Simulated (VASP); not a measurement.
These are PBE GGA, VASP's PBE PAW potentials (set 64) (plane waves; VASP) values and carry that method's errors.

VASP input:

File POSCAR:
```
Hg4S3Se
6.0665140
  1.0000000771   0.0000000000   0.0000000000
  0.0000000000   1.0000000771   0.0000000000
  0.0000000000   0.0000000000   1.0000000771
Hg Se S
4 1 3
Cartesian
  0.9943090320   0.9943090320   0.9943090320
  0.5056910836   0.5056910836   0.9943090320
  0.5056910836   0.9943090320   0.5056910836
  0.9943090320   0.5056910836   0.5056910836
  0.2500000193   0.2500000193   0.2500000193
  0.7500000578   0.7500000578   0.2500000193
  0.7500000578   0.2500000193   0.7500000578
  0.2500000193   0.7500000578   0.7500000578
```

INCAR:
```
SYSTEM  =  Hg4S3Se
LREAL  =  .FALSE.   # projection in real space or not
LCHARG  =  .TRUE.
LMAXMIX  =  6   # l cut-off of mixed one-centre charges
LWAVE  =  .FALSE.
LASPH  =  .TRUE.
GGA  =  PE   # PBE
ALGO  =  Normal   # blocked Davidson
SIGMA  =  0.05   # width (eV)
NELM  =  100
PREC  =  Accurate
ENCUT  =  400
EDIFF  =  1E-6   # SCF stop (eV)
ISMEAR  =  0
```

**KPOINTS**
```
Automatic mesh
0
Gamma
4 4 4
0 0 0
```

POTCAR, in this order: Hg Se S (PBE.64 set). Program: vasp_std.

What VASP printed:

File OUTCAR:
```
 ion  position               nearest neighbor table
   1  0.994  0.994  0.994-   6 2.61   7 2.61   8 2.61   5 2.69
   2  0.506  0.506  0.994-   6 2.61   7 2.61   8 2.61   5 2.69
   3  0.506  0.994  0.506-   6 2.61   7 2.61   8 2.61   5 2.69
   4  0.994  0.506  0.506-   6 2.61   7 2.61   8 2.61   5 2.69
   5  0.250  0.250  0.250-   1 2.69   2 2.69   3 2.69   4 2.69
   6  0.750  0.750  0.250-   1 2.61   2 2.61   3 2.61   4 2.61
   7  0.750  0.250  0.750-   1 2.61   2 2.61   3 2.61   4 2.61
   8  0.250  0.750  0.750-   1 2.61   2 2.61   3 2.61   4 2.61
  LATTYP: Found a simple cubic cell.
 ALAT       =     6.0665144676
 Subroutine PRICEL returns:
 Original cell was already a primitive cell.
 Subroutine GETGRP returns: Found 24 space group operations
The static configuration has the point symmetry C_3v.
 The point group associated with its full space group is T_d .
The dynamic configuration has the point symmetry C_3v.
 Subroutine INISYM returns: Found 24 space group operations
 Subroutine IBZKPT returns following result:
 Found     10 irreducible k-points:

 Following reciprocal coordinates:
            Coordinates               Weight
  0.000000  0.000000  0.000000      1.000000
  0.250000  0.000000  0.000000      6.000000
...
```

**OSZICAR**
```
       N       E                     dE             d eps       ncg     rms          rms(c)
DAV:   1     0.463497974149E+03    0.46350E+03   -0.29282E+04   860   0.122E+03
DAV:   2     0.941101836836E+01   -0.45409E+03   -0.44436E+03   987   0.326E+02
DAV:   3    -0.189763209042E+02   -0.28387E+02   -0.28202E+02   998   0.784E+01
DAV:   4    -0.193804416621E+02   -0.40412E+00   -0.40301E+00   989   0.961E+00
DAV:   5    -0.193880947168E+02   -0.76531E-02   -0.76494E-02   991   0.131E+00    0.173E+01
DAV:   6    -0.177041170707E+02    0.16840E+01   -0.41692E+00  1091   0.172E+01    0.133E+01
DAV:   7    -0.177465509257E+02   -0.42434E-01   -0.17164E+00   896   0.542E+00    0.574E+00
DAV:   8    -0.177272806479E+02    0.19270E-01   -0.27796E-01  1065   0.390E+00    0.783E-01
DAV:   9    -0.177220757173E+02    0.52049E-02   -0.45900E-02  1065   0.178E+00    0.212E-01
DAV:  10    -0.177222713420E+02   -0.19562E-03   -0.25728E-03   905   0.230E-01    0.140E-01
DAV:  11    -0.177222676813E+02    0.36606E-05   -0.24125E-04  1092   0.756E-02    0.106E-01
DAV:  12    -0.177223412898E+02   -0.73609E-04   -0.78313E-05   907   0.472E-02    0.331E-02
DAV:  13    -0.177223444516E+02   -0.31617E-05   -0.77345E-05  1054   0.510E-02    0.901E-03
DAV:  14    -0.177223452498E+02   -0.79824E-06   -0.10355E-05   905   0.205E-02    0.103E-02
DAV:  15    -0.177223456384E+02   -0.38862E-06   -0.21111E-06   643   0.529E-03
   1 F= -.17722346E+02 E0= -.17721743E+02  d E =-.120517E-02
```

OUTCAR:
```
------------------------ aborting loop because EDIFF is reached ----------------------------------------
  FORCE on cell =-STRESS in cart. coord.  units (eV):
  Direction    XX          YY          ZZ          XY          YZ          ZX
  --------------------------------------------------------------------------------------
  Total        0.0404483      0.0404483      0.0404483     -0.0000000     -0.0000000      0.0000000
  in kB        0.2902639      0.2902639      0.2902639     -0.0000000     -0.0000000      0.0000000
  external PRESSURE =       0.2902639 kB  Pullay stress =       0.0000000 kB
  volume of cell :      223.26
      direct lattice vectors                 reciprocal lattice vectors
     6.066514468  0.000000000  0.000000000     0.164839300  0.000000000  0.000000000
     0.000000000  6.066514468  0.000000000     0.000000000  0.164839300  0.000000000
     0.000000000  0.000000000  6.066514468     0.000000000  0.000000000  0.164839300
 POSITION                                       TOTAL-FORCE (eV/Angst)
 -----------------------------------------------------------------------------------
      6.03199      6.03199      6.03199        -0.008768     -0.008768     -0.008768
      3.06778      3.06778      6.03199         0.008768      0.008768     -0.008768
      3.06778      6.03199      3.06778         0.008768     -0.008768      0.008768
      6.03199      3.06778      3.06778        -0.008768      0.008768      0.008768
      1.51663      1.51663      1.51663         0.000000      0.000000     -0.000000
      4.54989      4.54989      1.51663         0.000000     -0.000000     -0.000000
      4.54989      1.51663      4.54989         0.000000      0.000000     -0.000000
      1.51663      4.54989      4.54989         0.000000      0.000000     -0.000000
 -----------------------------------------------------------------------------------
    total drift:                                0.000000      0.000000     -0.000000
  FREE ENERGIE OF THE ION-ELECTRON SYSTEM (eV)
  ---------------------------------------------------
  free  energy   TOTEN  =       -17.7223456384 eV

  energy  without entropy=      -17.7211404640  energy(sigma->0) =      -17.72174305
```
(Selected blocks of OUTCAR.)

### OUTCAR
```
 val. band max:        1.2733622246   @ k =   0.0000   0.0000   0.0000

 cond. band min:       2.3052561898   @ k =   0.2500   0.0000   0.0000


 Fermi energy:         1.2885907343

 k-point     1 :       0.0000    0.0000    0.0000
  band No.  band energies     occupation
      1     -11.5052      2.00000
      2     -10.9718      2.00000
      3     -10.8800      2.00000
      4     -10.8800      2.00000
      5      -5.3903      2.00000
      6      -5.3903      2.00000
      7      -5.3903      2.00000
      8      -5.2195      2.00000
      9      -5.2195      2.00000
     10      -5.2195      2.00000
     11      -4.9080      2.00000
     12      -4.9080      2.00000
     13      -4.9080      2.00000
     14      -4.8704      2.00000
     15      -4.8704      2.00000
     16      -4.8704      2.00000
     17      -4.6719      2.00000
     18      -4.6719      2.00000
     19      -4.5527      2.00000
     20      -4.5527      2.00000
     21      -4.5527      2.00000
     22      -4.3676      2.00000
     23      -4.2995      2.00000
     24      -4.2995      2.00000
     25      -3.2975      2.00000
     26      -3.2975      2.00000
     27      -3.2975      2.00000
     28      -0.8197      2.00000
     29      -0.8197      2.00000
     30      -0.8197      2.00000
     31      -0.6571      2.00000
     32      -0.6571      2.00000
     33      -0.6571      2.00000
     34       0.5897      2.00000
     35       1.2734      1.33333
     36       1.2734      1.33333
     37       1.2734      1.33333
     38       4.2639      0.00000
     39       4.2639      0.00000
     40       4.2639      0.00000
     41       4.5659      0.00000
     42       4.8391      0.00000
     43       4.8391      0.00000

 k-point     2 :       0.2500    0.0000    0.0000
  band No.  band energies     occupation
      1     -11.4245      2.00000
      2     -11.0213      2.00000
      3     -10.9183      2.00000
      4     -10.8804      2.00000
      5      -5.3864      2.00000
...
```

Unless said otherwise, spin-orbit coupling is left out, though it shifts the bands of the heavy elements here.

The printed band maximum and minimum don't enclose a gap: the threefold level at Γ is only partly filled (1.333 electrons per band), so this run gives a gapless system.

The structure was generated: Hg4S3Se was put into an ordered model structure (P-43m), which need not be its known phase. It was relaxed first, which changed the volume by +8 %.
